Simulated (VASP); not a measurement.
A convergence study with VASP on CeO₂ (fluorite): a few settings are varied, all else stays as given below, so the limit is that of these other settings. The cell's lengths are 1 % over those of the tabulated start and one atom is moved, so it is off equilibrium.

```
CeO2
1.0
    0.00000     2.73205     2.73205
    2.73205     0.00000     2.73205
    2.73205     2.73205     0.00000
Ce O
1 2
Direct
  0.00000   0.00000   0.00000
  0.25000   0.25000   0.25000
  0.73891   0.76109   0.76109
```

All values below come from PBE GGA, VASP's PBE PAW potentials (set 64) (plane waves; VASP 6.6.1). The last row used: 900 eV cut-off, 6×6×6 Γ-centred mesh, Gaussian smearing of 0.050 eV, potentials Ce O_h.

Energies of different potentials or hybrids have different zeros. Ce_3 keeps one 4f electron frozen in the core, for trivalent cerium. It doesn't suit the tetravalent cerium of CeO₂, so its rows converge with cut-off to a wrong pressure and force.

| setting | E (eV/atom) | pressure (GPa) | largest force (eV/Å) | plane waves |
|---|---|---|---|---|
| ENCUT = 300, POTCAR Ce O | -8.8250 | -36.98 | 0.361 | 531 |
| ENCUT = 400, POTCAR Ce O | -8.7539 | -4.81 | 0.414 | 754 |
| ENCUT = 520, POTCAR Ce O | -8.7392 | 0.11 | 0.407 | 1113 |
| ENCUT = 700, POTCAR Ce O | -8.7427 | -0.03 | 0.407 | 1736 |
| ENCUT = 900, POTCAR Ce O | -8.7415 | 0.27 | 0.407 | 2529 |
| ENCUT = 300, POTCAR Ce_3 O | -7.2598 | -9.44 | 0.513 | 531 |
| ENCUT = 400, POTCAR Ce_3 O | -7.1917 | 22.95 | 0.548 | 754 |
| ENCUT = 520, POTCAR Ce_3 O | -7.1811 | 27.89 | 0.545 | 1113 |
| ENCUT = 700, POTCAR Ce_3 O | -7.1842 | 27.70 | 0.544 | 1736 |
| ENCUT = 900, POTCAR Ce_3 O | -7.1850 | 27.99 | 0.544 | 2529 |
| ENCUT = 300, POTCAR Ce_h O | -8.8244 | -37.44 | 0.374 | 531 |
| ENCUT = 400, POTCAR Ce_h O | -8.7531 | -4.91 | 0.414 | 754 |
| ENCUT = 700, POTCAR Ce_h O | -8.7441 | -0.02 | 0.407 | 1736 |
| ENCUT = 900, POTCAR Ce_h O | -8.7438 | 0.28 | 0.407 | 2529 |
| ENCUT = 300, POTCAR Ce O_s | -8.7415 | -1.39 | 0.408 | 531 |
| ENCUT = 400, POTCAR Ce O_s | -8.7390 | -0.12 | 0.410 | 754 |
| ENCUT = 520, POTCAR Ce O_s | -8.7403 | 0.09 | 0.409 | 1113 |
| ENCUT = 700, POTCAR Ce O_s | -8.7408 | 0.35 | 0.409 | 1736 |
| ENCUT = 900, POTCAR Ce O_s | -8.7392 | 0.36 | 0.409 | 2529 |
| ENCUT = 300, POTCAR Ce O_h | -7.8570 | -196.54 | 0.259 | 531 |
| ENCUT = 400, POTCAR Ce O_h | -8.1739 | -126.58 | 0.538 | 754 |
| ENCUT = 520, POTCAR Ce O_h | -8.5842 | -55.18 | 0.384 | 1113 |
| ENCUT = 700, POTCAR Ce O_h | -8.7305 | -9.85 | 0.400 | 1736 |
| ENCUT = 900, POTCAR Ce O_h | -8.7419 | -0.26 | 0.407 | 2529 |

Left out are rungs that failed or repeat a setting and relaxations that didn't move; long series are thinned to 24 rows.

The compound is CeO2 in the fluorite structure. The cell was not relaxed at this level, it is distorted from the ideal structure. The run is not spin-polarised, so no magnetic state was tried.
